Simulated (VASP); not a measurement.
Output of a VASP run:

OSZICAR:
```
       N       E                     dE             d eps       ncg     rms          rms(c)
DAV:   1     0.279700814031E+02    0.27970E+02   -0.10327E+04   568   0.128E+03
DAV:   2    -0.835044764134E+02   -0.11147E+03   -0.10857E+03   698   0.268E+02
DAV:   3    -0.882286656088E+02   -0.47242E+01   -0.47160E+01   632   0.510E+01
DAV:   4    -0.882608330044E+02   -0.32167E-01   -0.32165E-01   662   0.506E+00
DAV:   5    -0.882612405209E+02   -0.40752E-03   -0.40750E-03   686   0.549E-01    0.321E+00
DAV:   6    -0.823666883350E+02    0.58946E+01   -0.34315E+00   578   0.180E+01    0.332E+00
DAV:   7    -0.822792879432E+02    0.87400E-01   -0.32606E-01   578   0.557E+00    0.162E+00
DAV:   8    -0.824920898876E+02   -0.21280E+00   -0.58142E-01   560   0.736E+00    0.875E-01
DAV:   9    -0.823591573387E+02    0.13293E+00   -0.26226E-01   560   0.559E+00    0.548E-01
DAV:  10    -0.824101605711E+02   -0.51003E-01   -0.13822E-01   560   0.371E+00    0.356E-01
DAV:  11    -0.824131349684E+02   -0.29744E-02   -0.33320E-02   560   0.217E+00    0.230E-01
DAV:  12    -0.823933351927E+02    0.19800E-01   -0.93356E-03   572   0.129E+00    0.309E-01
DAV:  13    -0.823764876518E+02    0.16848E-01   -0.32185E-03   602   0.518E-01    0.165E-01
DAV:  14    -0.824154538604E+02   -0.38966E-01   -0.23655E-02   560   0.204E+00    0.136E-01
DAV:  15    -0.824160374820E+02   -0.58362E-03   -0.59170E-04   578   0.265E-01    0.122E-01
DAV:  16    -0.824160363273E+02    0.11546E-05   -0.64962E-06   692   0.192E-02    0.118E-01
DAV:  17    -0.824160361010E+02    0.22638E-06   -0.89914E-07   584   0.116E-02    0.115E-01
DAV:  18    -0.824160025989E+02    0.33502E-04   -0.18674E-05   578   0.379E-02    0.719E-02
DAV:  19    -0.824159219755E+02    0.80623E-04   -0.10055E-04   560   0.854E-02    0.615E-02
DAV:  20    -0.824159095582E+02    0.12417E-04   -0.47574E-05   608   0.488E-02    0.104E-01
DAV:  21    -0.824159489342E+02   -0.39376E-04   -0.30265E-05   560   0.743E-02    0.699E-02
DAV:  22    -0.824159528346E+02   -0.39004E-05   -0.49642E-06   560   0.300E-02    0.548E-02
DAV:  23    -0.824159525267E+02    0.30789E-06   -0.55246E-07   614   0.661E-03    0.516E-02
DAV:  24    -0.824159529484E+02   -0.42168E-06   -0.61181E-07   578   0.579E-03    0.436E-02
DAV:  25    -0.824159531648E+02   -0.21642E-06   -0.11893E-07   478   0.447E-03    0.409E-02
DAV:  26    -0.824159524932E+02    0.67161E-06   -0.12063E-07   420   0.456E-03    0.397E-02
DAV:  27    -0.824159565089E+02   -0.40156E-05   -0.40124E-06   560   0.163E-02    0.175E-02
DAV:  28    -0.824159571384E+02   -0.62950E-06   -0.18918E-06   560   0.133E-02    0.226E-03
DAV:  29    -0.824159574713E+02   -0.33299E-06   -0.39790E-07   560   0.582E-03    0.884E-04
DAV:  30    -0.824159574650E+02    0.63212E-08   -0.53179E-08   400   0.300E-03
   1 F= -.82415957E+02 E0= -.82415957E+02  d E =-.230238E-12
```

File OUTCAR:
```
------------------------ aborting loop because EDIFF is reached ----------------------------------------
  FORCE on cell =-STRESS in cart. coord.  units (eV):
  Direction    XX          YY          ZZ          XY          YZ          ZX
  --------------------------------------------------------------------------------------
  Total       -0.5459134     -0.5459134     -0.5459134      0.0000000      0.0000000      0.0000000
  in kB      -14.7951631    -14.7951631    -14.7951631      0.0000000      0.0000000      0.0000000
  external PRESSURE =     -14.7951631 kB  Pullay stress =       0.0000000 kB
  volume of cell :       59.12
      direct lattice vectors                 reciprocal lattice vectors
     3.895574551  0.000000000  0.000000000     0.256701543  0.000000000  0.000000000
     0.000000000  3.895574551  0.000000000     0.000000000  0.256701543  0.000000000
     0.000000000  0.000000000  3.895574551     0.000000000  0.000000000  0.256701543
 POSITION                                       TOTAL-FORCE (eV/Angst)
 -----------------------------------------------------------------------------------
      0.00000      0.00000      0.00000         0.000000      0.000000      0.000000
      1.94779      1.94779      1.94779         0.000000      0.000000      0.000000
 -----------------------------------------------------------------------------------
    total drift:                                0.000000      0.000000     -0.000000
  FREE ENERGIE OF THE ION-ELECTRON SYSTEM (eV)
  ---------------------------------------------------
  free  energy   TOTEN  =       -82.4159574650 eV

  energy  without entropy=      -82.4159574650  energy(sigma->0) =      -82.41595747
```
(Selected blocks of OUTCAR.)

File POSCAR:
```
TlCl
1
    3.8955745512     0.0000000000     0.0000000000
    0.0000000000     3.8955745512     0.0000000000
    0.0000000000     0.0000000000     3.8955745512
Tl Cl
1 1
Direct
  0.0000000000   0.0000000000   0.0000000000
  0.5000000000   0.5000000000   0.5000000000
```

Question: Write an INCAR and KPOINTS that could have produced this output.

Answer: Several could match; the one computed here: the input of the run itself, SCAN meta-GGA, plane waves, VASP's PBE PAW potentials (set 64).

### KPOINTS
```
Automatic mesh
0
Gamma
7 7 7
0 0 0
```

**INCAR**
```
SYSTEM = TlCl
PREC = Accurate
ENCUT = 520
EDIFF = 1E-7
NELM = 100
ALGO = Normal
LREAL = .FALSE.
LASPH = .TRUE.
ISMEAR = 0
SIGMA = 0.05
METAGGA = SCAN
LMIXTAU = .TRUE.
LMAXMIX = 4
LWAVE = .FALSE.
LCHARG = .FALSE.
ISIF = 2
```

POTCAR, in this order: Tl_d Cl (PBE.64 set). Program: vasp_std.

The compound is TlCl in the CsCl type structure. This cell is one point of a volume scan, at 1.06 of the reference volume.
